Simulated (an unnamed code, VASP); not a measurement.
## AgCl in two plane-wave programs

One calculation is typed for both programs; each brings its own data sets. How far apart do they land? The cell is taken from a series of runs on this material, whose earlier steps may have relaxed, scaled, displaced or heated it; both programs get it as it stands.

Method: plane waves, with VASP 6.6.1 beside it; LDA, in the unnamed code.

### 1. Set-up

The cell holds 4 atoms: 2 Ag and 2 Cl. Cell: a = 3.502 Å, b = 3.502 Å, c = 31.139 Å, α = 90.0°, β = 90.0°, γ = 90.0°. Vacuum lies along c.

### 2. VASP: zone-centre phonons, LDA

Second derivatives magnify differences that forces hide, and they need a tight electronic threshold.

Lines of VASP's logs that name or quote its potential files are left out.

INCAR reads:

```
SYSTEM = AgCl
PREC = Accurate
ENCUT = 500
EDIFF = 1E-08
NELM = 120
ISMEAR = 0
SIGMA = 0.01
LREAL = .FALSE.
ALGO = Normal
GGA = PW92
NBANDS = 24
LASPH = .TRUE.
LORBIT = 11
LWAVE = .FALSE.
LCHARG = .FALSE.
ISIF = 2
IBRION = 8
GGA_COMPAT = .FALSE.
EFERMI = MIDGAP
NELMDL = -8
KPAR = 2
```

POSCAR reads:

```
AgCl
1.0
    2.4765125079      2.4765125079      0.0000000000
   -2.4765125079      2.4765125079      0.0000000000
    0.0000000000      0.0000000000     31.1388671130
Ag Cl
2 2
Direct
    0.0000000000      0.0000000000      0.2285908100
    0.5000000000      0.5000000000      0.2780107932
    0.5000000000      0.5000000000      0.1943477876
    0.0000000000      0.0000000000      0.3122538156
```

KPOINTS reads:

```
Automatic mesh
0
Gamma
8 8 1
0 0 0
```

The projector-augmented-wave data sets are Ag and Cl (LDA family, release 64).

The run is started by

```
mpirun -np 2 vasp_std
```

Numbers of over 12 decimals in the logs are rounded to 6 here.

The program printed:

```text
[banner, memory and clock lines left out]
running    2 mpi-ranks, on    1 nodes
 distrk:  each k-point on    1 cores,    2 groups
 distr:  one band on    1 cores,    1 groups

 POSCAR found type information on POSCAR AgCl
 POSCAR found :  2 types and       4 ions
|                                                                             |
|               ----> ADVICE to this user running VASP <----                  |
|                                                                             |
|     You enforced a specific xc type in the INCAR file but a different       |
|     [... a line on the potential file left out ...]
|     I HOPE YOU KNOW WHAT YOU ARE DOING!                                     |
|                                                                             |

 LDA part: xc-table for (Slater(with rela. corr.)+PW92), standard interpolation
 POSCAR, INCAR and KPOINTS ok, starting setup
 FFT: planning ... GRIDC
 FFT: planning ... GRID_SOFT
 FFT: planning ... GRID
 WAVECAR not read
 entering main loop
       N       E                     dE             d eps       ncg     rms          rms(c)
DAV:   1     0.284967879596E+03    0.28497E+03   -0.12562E+04   720   0.108E+03
DAV:   2     0.170938800120E+02   -0.26787E+03   -0.25588E+03  1080   0.225E+02
DAV:   3    -0.130256188973E+02   -0.30119E+02   -0.29629E+02   800   0.820E+01
DAV:   4    -0.137760145784E+02   -0.75040E+00   -0.74861E+00   928   0.154E+01
DAV:   5    -0.137912119740E+02   -0.15197E-01   -0.15183E-01   880   0.222E+00
DAV:   6    -0.137917699725E+02   -0.55800E-03   -0.55798E-03   912   0.437E-01
DAV:   7    -0.137917952741E+02   -0.25302E-04   -0.25302E-04   896   0.925E-02
DAV:   8    -0.137917965025E+02   -0.12284E-05   -0.12284E-05   936   0.202E-02    0.113E+01
DAV:   9    -0.132259538013E+02    0.56584E+00   -0.17101E+00  1008   0.151E+01    0.835E+00
DAV:  10    -0.132328474663E+02   -0.68937E-02   -0.55167E-01   832   0.412E+00    0.226E+00
DAV:  11    -0.132199194246E+02    0.12928E-01   -0.32053E-02   848   0.148E+00    0.449E-01
DAV:  12    -0.132192878957E+02    0.63153E-03   -0.11242E-02   904   0.902E-01    0.762E-02
DAV:  13    -0.132193123088E+02   -0.24413E-04   -0.29764E-04   864   0.154E-01    0.448E-02
DAV:  14    -0.132193645113E+02   -0.52203E-04   -0.43517E-05   872   0.462E-02    0.234E-02
[...]
DAV:  20    -0.132195337361E+02   -0.80231E-05   -0.35208E-07   848   0.211E-03    0.524E-04
DAV:  21    -0.132195360026E+02   -0.22665E-05   -0.46501E-08   816   0.806E-04    0.512E-04
DAV:  22    -0.132195365583E+02   -0.55564E-06   -0.44140E-09   672   0.346E-04    0.199E-04
DAV:  23    -0.132195376466E+02   -0.10884E-05   -0.28171E-08   720   0.638E-04    0.299E-04
DAV:  24    -0.132195378233E+02   -0.17669E-06   -0.16526E-09   656   0.311E-04    0.178E-04
DAV:  25    -0.132195378933E+02   -0.70017E-07   -0.11533E-10   568   0.157E-04    0.260E-05
DAV:  26    -0.132195379282E+02   -0.34825E-07    0.34827E-10   560   0.919E-05    0.506E-05
DAV:  27    -0.132195379375E+02   -0.93346E-08    0.57335E-10   536   0.463E-05
   1 F= -.13219538E+02 E0= -.13219538E+02  d E =0.000000E+00
 Linear response reoptimize wavefunctions to high precision
DAV:   1    -0.132195379396E+02   -0.21214E-08    0.51303E-10   536   0.447E-05
DAV:   2    -0.132195379396E+02    0.29104E-10    0.65959E-10   584   0.152E-05
 Linear response DOF=           4
 Linear response progress:
  Degree of freedom:   1/  4
       N       E                     dE             d eps       ncg     rms          rms(c)
RMM:   1    -0.306000714510E+00   -0.30600E+00   -0.22805E-01  1646   0.322E+00
RMM:   2    -0.300356918215E+00    0.56438E-02   -0.29367E-03  1550   0.350E-01    0.750E-02
RMM:   3    -0.300334793976E+00    0.22124E-04   -0.55464E-05  1587   0.445E-02    0.467E-02
RMM:   4    -0.300324897015E+00    0.98970E-05   -0.14098E-05  1652   0.212E-02    0.334E-03
RMM:   5    -0.300328558066E+00   -0.36611E-05   -0.54660E-07  1716   0.416E-03    0.123E-03
RMM:   6    -0.300330711704E+00   -0.21536E-05   -0.17896E-07  1737   0.198E-03    0.231E-04
RMM:   7    -0.300330180083E+00    0.53162E-06   -0.35361E-09  1736   0.383E-04    0.114E-04
RMM:   8    -0.300330012289E+00    0.16779E-06   -0.95453E-10  1745   0.121E-04    0.236E-05
RMM:   9    -0.300330009056E+00    0.32322E-08    0.13121E-09  1750   0.411E-05    0.981E-06
 first order change of Fermi-energy  -0.15829E-04
 force on displaced ion       1 direction 1 :  -2.084   0.000   0.003
 Linear response progress:
  Degree of freedom:   2/  4
       N       E                     dE             d eps       ncg     rms          rms(c)
RMM:   1    -0.329174629080E+00   -0.32917E+00   -0.22585E-01  1214   0.322E+00
RMM:   2    -0.324299213994E+00    0.48754E-02   -0.31877E-03  1104   0.364E-01    0.136E-01
RMM:   3    -0.324100672653E+00    0.19854E-03   -0.33456E-04  1224   0.103E-01    0.893E-02
RMM:   4    -0.324035576767E+00    0.65096E-04   -0.60117E-05  1262   0.335E-02    0.352E-02
RMM:   5    -0.324028739713E+00    0.68371E-05   -0.14267E-05  1264   0.171E-02    0.629E-03
RMM:   6    -0.324039093493E+00   -0.10354E-04   -0.69622E-07  1222   0.442E-03    0.307E-03
RMM:   7    -0.324047659821E+00   -0.85663E-05   -0.29794E-07  1240   0.269E-03    0.665E-04
RMM:   8    -0.324048143004E+00   -0.48318E-06   -0.62533E-08  1226   0.798E-04    0.373E-04
RMM:   9    -0.324049148850E+00   -0.10058E-05   -0.16850E-07  1247   0.111E-03    0.212E-04
RMM:  10    -0.324049647679E+00   -0.49883E-06   -0.81383E-08  1282   0.604E-04    0.942E-05
RMM:  11    -0.324049828009E+00   -0.18033E-06   -0.18852E-08  1258   0.298E-04    0.484E-05
RMM:  12    -0.324049806717E+00    0.21292E-07   -0.57093E-09  1307   0.192E-04    0.259E-05
RMM:  13    -0.324049796078E+00    0.10639E-07    0.55306E-09  1318   0.166E-04    0.120E-05
RMM:  14    -0.324049833737E+00   -0.37659E-07    0.23658E-08  1312   0.646E-05    0.762E-06
RMM:  15    -0.324049875623E+00   -0.41887E-07    0.77643E-09  1320   0.602E-05    0.412E-06
RMM:  16    -0.324049870226E+00    0.53970E-08    0.21068E-08  1273   0.268E-05    0.274E-06
 first order change of Fermi-energy  -0.42733E+00
 force on displaced ion       1 direction 3 :  -0.000  -0.000  -3.400
 Linear response progress:
  Degree of freedom:   3/  4
       N       E                     dE             d eps       ncg     rms          rms(c)
RMM:   1    -0.182597958587E+00   -0.18260E+00    0.33614E-02  2355   0.237E+00
RMM:   2    -0.181492217545E+00    0.11057E-02   -0.25807E-03  1600   0.301E-01    0.910E-02
RMM:   3    -0.181645314110E+00   -0.15310E-03   -0.88752E-05  1597   0.560E-02    0.472E-02
RMM:   4    -0.181852530386E+00   -0.20722E-03   -0.26313E-05  1672   0.249E-02    0.733E-03
RMM:   5    -0.181866553252E+00   -0.14023E-04   -0.73877E-07  1704   0.492E-03    0.318E-03
RMM:   6    -0.181856445596E+00    0.10108E-04   -0.20540E-07  1718   0.234E-03    0.866E-04
RMM:   7    -0.181862538027E+00   -0.60924E-05   -0.52481E-08  1606   0.830E-04    0.319E-04
RMM:   8    -0.181862837137E+00   -0.29911E-06   -0.91457E-09  1735   0.205E-04    0.481E-05
RMM:   9    -0.181862114215E+00    0.72292E-06   -0.63776E-09  1649   0.930E-05    0.245E-05
RMM:  10    -0.181862341318E+00   -0.22710E-06   -0.80604E-08  1680   0.386E-05    0.391E-06
RMM:  11    -0.181862408308E+00   -0.66990E-07    0.11925E-07  1739   0.199E-05    0.217E-06
RMM:  12    -0.181862393796E+00    0.14512E-07    0.52921E-08  1631   0.140E-05    0.767E-07
RMM:  13    -0.181862386911E+00    0.68851E-08   -0.22888E-08  1398   0.131E-05    0.148E-07
 first order change of Fermi-energy   0.42394E-04
 force on displaced ion       3 direction 1 :  -1.135   0.000   0.004
 Linear response progress:
  Degree of freedom:   4/  4
       N       E                     dE             d eps       ncg     rms          rms(c)
RMM:   1    -0.232088597249E+00   -0.23209E+00    0.37242E-02  1548   0.229E+00
RMM:   2    -0.230927594938E+00    0.11610E-02   -0.24438E-03  1148   0.296E-01    0.215E-01
RMM:   3    -0.230886350113E+00    0.41245E-04   -0.26635E-04  1202   0.867E-02    0.107E-01
RMM:   4    -0.230931012322E+00   -0.44662E-04   -0.63427E-05  1247   0.309E-02    0.275E-02
RMM:   5    -0.230906715404E+00    0.24297E-04   -0.67774E-06  1242   0.123E-02    0.814E-03
RMM:   6    -0.230878723163E+00    0.27992E-04   -0.56787E-07  1210   0.339E-03    0.386E-03
RMM:   7    -0.230861492620E+00    0.17231E-04   -0.12463E-07  1243   0.185E-03    0.586E-04
RMM:   8    -0.230861696793E+00   -0.20417E-06   -0.15415E-07  1213   0.957E-04    0.365E-04
RMM:   9    -0.230856931748E+00    0.47650E-05   -0.18077E-07  1249   0.114E-03    0.215E-04
RMM:  10    -0.230853747501E+00    0.31842E-05   -0.37678E-08  1268   0.616E-04    0.819E-05
RMM:  11    -0.230853278866E+00    0.46864E-06    0.64656E-08  1285   0.273E-04    0.539E-05
RMM:  12    -0.230853121564E+00    0.15730E-06    0.17223E-08  1302   0.265E-04    0.249E-05
RMM:  13    -0.230852932284E+00    0.18928E-06    0.76048E-07  1327   0.164E-04    0.136E-05
RMM:  14    -0.230852841751E+00    0.90534E-07    0.12578E-07  1318   0.802E-05    0.897E-06
RMM:  15    -0.230852779674E+00    0.62076E-07    0.76242E-08  1320   0.684E-05    0.391E-06
RMM:  16    -0.230852755670E+00    0.24005E-07    0.62899E-08  1256   0.280E-05    0.275E-06
RMM:  17    -0.230852736997E+00    0.18673E-07    0.28027E-08  1223   0.209E-05    0.142E-06
RMM:  18    -0.230852730448E+00    0.65485E-08    0.11191E-08  1157   0.184E-05    0.756E-07
 first order change of Fermi-energy   0.13165E+01
 force on displaced ion       3 direction 3 :  -0.000  -0.000  -4.635
 Linear response finished
```

Parts of OUTCAR (step 2):

```text
ion  position               nearest neighbor table
   1  0.000  0.000  0.229-   4 2.61   3 2.70   3 2.70   3 2.70   3 2.70   2 2.92   2 2.92   2 2.92
                             2 2.92
   2  0.500  0.500  0.278-   3 2.61   4 2.70   4 2.70   4 2.70   4 2.70   1 2.92   1 2.92   1 2.92
                             1 2.92
   3  0.500  0.500  0.194-   2 2.61   1 2.70   1 2.70   1 2.70   1 2.70
   4  0.000  0.000  0.312-   1 2.61   2 2.70   2 2.70   2 2.70   2 2.70

  LATTYP: Found a simple tetragonal cell.
 ALAT       =     3.5023175761
 C/A-ratio  =     8.8909319149

 Subroutine GETGRP returns: Found 16 space group operations
 (whereof  8 operations were pure point group operations)

The static configuration has the point symmetry C_4v.
 The point group associated with its full space group is D_4h.

 Found     15 irreducible k-points:

   k-points           NKPTS =     15   k-points in BZ     NKDIM =     15   number of bands    NBANDS=     24

   dimension x,y,z NGX =    28 NGY =   28 NGZ =  240
   dimension x,y,z NGXF=    56 NGYF=   56 NGZF=  480

   ENCUT  =  500.0 eV  36.75 Ry    6.06 a.u.   6.39  6.39 56.77*2*pi/ulx,y,z

   NELECT =      36.0000    total number of electrons

 k-points in reciprocal lattice and weights: Automatic mesh
   0.00000000  0.00000000  0.00000000       0.016
   0.12500000  0.00000000  0.00000000       0.062
   0.25000000  0.00000000  0.00000000       0.062
   0.37500000  0.00000000  0.00000000       0.062
   0.50000000  0.00000000  0.00000000       0.031
   0.12500000  0.12500000  0.00000000       0.062
   0.25000000  0.12500000  0.00000000       0.125
   0.37500000  0.12500000  0.00000000       0.125
   0.50000000  0.12500000  0.00000000       0.062
[...]
0.50000000  0.37500000  0.00000000       0.062
   0.50000000  0.50000000  0.00000000       0.016

 average (electrostatic) potential at core
       1 -82.0845       2 -82.0845       3-103.3107       4-103.3107

  Total       -0.0276274     -0.0276274     -0.0699131      0.0000000      0.0000000      0.0000000
  in kB       -0.1158874     -0.1158874     -0.2932617      0.0000000      0.0000000      0.0000000
  external PRESSURE =      -0.1750122 kB  Pullay stress =       0.0000000 kB

  energy-cutoff  :      500.00
  volume of cell :      381.96
      direct lattice vectors                 reciprocal lattice vectors
     2.476512508  2.476512508  0.000000000     0.201896820  0.201896820  0.000000000
    -2.476512508  2.476512508  0.000000000    -0.201896820  0.201896820  0.000000000
     0.000000000  0.000000000 31.138867113     0.000000000  0.000000000  0.032114206

 POSITION                                       TOTAL-FORCE (eV/Angst)
 -----------------------------------------------------------------------------------
      0.00000      0.00000      7.11806        -0.000000     -0.000000     -0.005364
      0.00000      2.47651      8.65694         0.000000      0.000000      0.005364
      0.00000      2.47651      6.05177        -0.000000     -0.000000      0.011196
      0.00000      0.00000      9.72323         0.000000      0.000000     -0.011196
 -----------------------------------------------------------------------------------
    total drift:                                0.000000     -0.000000      0.000031

 Eigenvectors and eigenvalues of the dynamical matrix
 ----------------------------------------------------

   1 f  =    6.271179 THz    39.402978 2PiTHz  209.184003 cm-1    25.935499 meV
             X         Y         Z           dx          dy          dz
      0.000000  0.000000  7.118059     0.000000   -0.000000   -0.116436
      0.000000  2.476513  8.656941    -0.000000   -0.000000    0.116436
      0.000000  2.476513  6.051770    -0.000000    0.000000   -0.697454
      0.000000  0.000000  9.723230     0.000000   -0.000000    0.697454

   2 f  =    5.820125 THz    36.568922 2PiTHz  194.138464 cm-1    24.070091 meV
             X         Y         Z           dx          dy          dz
      0.000000  0.000000  7.118059     0.000000    0.000000    0.352091
      0.000000  2.476513  8.656941    -0.000000   -0.000000    0.352091
      0.000000  2.476513  6.051770    -0.000000   -0.000000   -0.613215
      0.000000  0.000000  9.723230     0.000000   -0.000000   -0.613215

   3 f  =    4.029300 THz    25.316839 2PiTHz  134.402983 cm-1    16.663839 meV
             X         Y         Z           dx          dy          dz
      0.000000  0.000000  7.118059     0.242475    0.386255    0.000000
      0.000000  2.476513  8.656941    -0.242475   -0.386255    0.000000
      0.000000  2.476513  6.051770    -0.287309   -0.457675    0.000000
      0.000000  0.000000  9.723230     0.287309    0.457675    0.000000

   4 f  =    4.029300 THz    25.316839 2PiTHz  134.402983 cm-1    16.663839 meV
             X         Y         Z           dx          dy          dz
      0.000000  0.000000  7.118059     0.386255   -0.242475   -0.000000
      0.000000  2.476513  8.656941    -0.386255    0.242475    0.000000
      0.000000  2.476513  6.051770    -0.457675    0.287309   -0.000000
      0.000000  0.000000  9.723230     0.457675   -0.287309    0.000000

   5 f  =    2.723896 THz    17.114743 2PiTHz   90.859386 cm-1    11.265123 meV
             X         Y         Z           dx          dy          dz
      0.000000  0.000000  7.118059     0.288709    0.203165    0.000000
      0.000000  2.476513  8.656941     0.288709    0.203165   -0.000000
      0.000000  2.476513  6.051770    -0.501051   -0.352590   -0.000000
      0.000000  0.000000  9.723230    -0.501051   -0.352590    0.000000

   6 f  =    2.723896 THz    17.114743 2PiTHz   90.859386 cm-1    11.265123 meV
             X         Y         Z           dx          dy          dz
      0.000000  0.000000  7.118059    -0.203165    0.288709   -0.000000
      0.000000  2.476513  8.656941    -0.203165    0.288709    0.000000
      0.000000  2.476513  6.051770     0.352590   -0.501051    0.000000
      0.000000  0.000000  9.723230     0.352590   -0.501051   -0.000000

   7 f  =    2.471467 THz    15.528684 2PiTHz   82.439258 cm-1    10.221161 meV
             X         Y         Z           dx          dy          dz
      0.000000  0.000000  7.118059    -0.000000    0.000000    0.697454
      0.000000  2.476513  8.656941    -0.000000    0.000000   -0.697454
      0.000000  2.476513  6.051770     0.000000   -0.000000   -0.116436
      0.000000  0.000000  9.723230     0.000000   -0.000000    0.116436

   8 f  =    1.198978 THz     7.533398 2PiTHz   39.993588 cm-1     4.958571 meV
             X         Y         Z           dx          dy          dz
      0.000000  0.000000  7.118059     0.520449    0.145415   -0.000000
      0.000000  2.476513  8.656941    -0.520449   -0.145415   -0.000000
      0.000000  2.476513  6.051770     0.439234    0.122723   -0.000000
      0.000000  0.000000  9.723230    -0.439234   -0.122723   -0.000000

   9 f  =    1.198978 THz     7.533398 2PiTHz   39.993588 cm-1     4.958571 meV
             X         Y         Z           dx          dy          dz
      0.000000  0.000000  7.118059     0.145415   -0.520449    0.000000
      0.000000  2.476513  8.656941    -0.145415    0.520449    0.000000
      0.000000  2.476513  6.051770     0.122723   -0.439234    0.000000
      0.000000  0.000000  9.723230    -0.122723    0.439234    0.000000

  10 f/i=    0.003827 THz     0.024048 2PiTHz    0.127666 cm-1     0.015829 meV
             X         Y         Z           dx          dy          dz
      0.000000  0.000000  7.118059     0.000000    0.000000    0.613215
      0.000000  2.476513  8.656941     0.000000    0.000000    0.613215
      0.000000  2.476513  6.051770     0.000000    0.000000    0.352091
      0.000000  0.000000  9.723230     0.000000    0.000000    0.352091

  11 f/i=    0.005958 THz     0.037435 2PiTHz    0.198738 cm-1     0.024640 meV
             X         Y         Z           dx          dy          dz
      0.000000  0.000000  7.118059    -0.387718    0.474390    0.000000
      0.000000  2.476513  8.656941    -0.387718    0.474390    0.000000
      0.000000  2.476513  6.051770    -0.223406    0.273347    0.000000
      0.000000  0.000000  9.723230    -0.223406    0.273347    0.000000

  12 f/i=    0.005958 THz     0.037435 2PiTHz    0.198738 cm-1     0.024640 meV
             X         Y         Z           dx          dy          dz
      0.000000  0.000000  7.118059     0.474390    0.387718   -0.000000
      0.000000  2.476513  8.656941     0.474390    0.387718   -0.000000
      0.000000  2.476513  6.051770     0.273347    0.223406   -0.000000
      0.000000  0.000000  9.723230     0.273347    0.223406   -0.000000

 ELASTIC MODULI CONTR FROM IONIC RELAXATION (kBar)
 Direction    XX          YY          ZZ          XY          YZ          ZX
 --------------------------------------------------------------------------------
 XX         -74.4975    -74.4975   -107.2170      0.0000      0.0000      0.0000
 YY         -74.4975    -74.4975   -107.2170      0.0000      0.0000      0.0000
 ZZ        -107.2170   -107.2170   -208.2385      0.0000      0.0000     -0.0000
 XY           0.0000      0.0000      0.0000      0.0000      0.0000      0.0000
 YZ           0.0000      0.0000      0.0000      0.0000     -6.7467      0.0000
 ZX           0.0000      0.0000     -0.0000      0.0000      0.0000    -28.4000
 --------------------------------------------------------------------------------
```

[end of part 1 of 2]

[Lines on the potential files, build, host, timing and source positions are cut from VASP's logs without a mark.]

[Logs are printed without paths, hosts, clocks, repeated set-up lines and the standing remarks that a program may print on its own settings, such as how far it seeks lower states.]

[Hosts, paths, dates, database ids (printed as entryN), source tags and the programs' standing remarks are cut or masked in the printed files.]

[VASP runs that did not converge can be left out without a line of their own.]
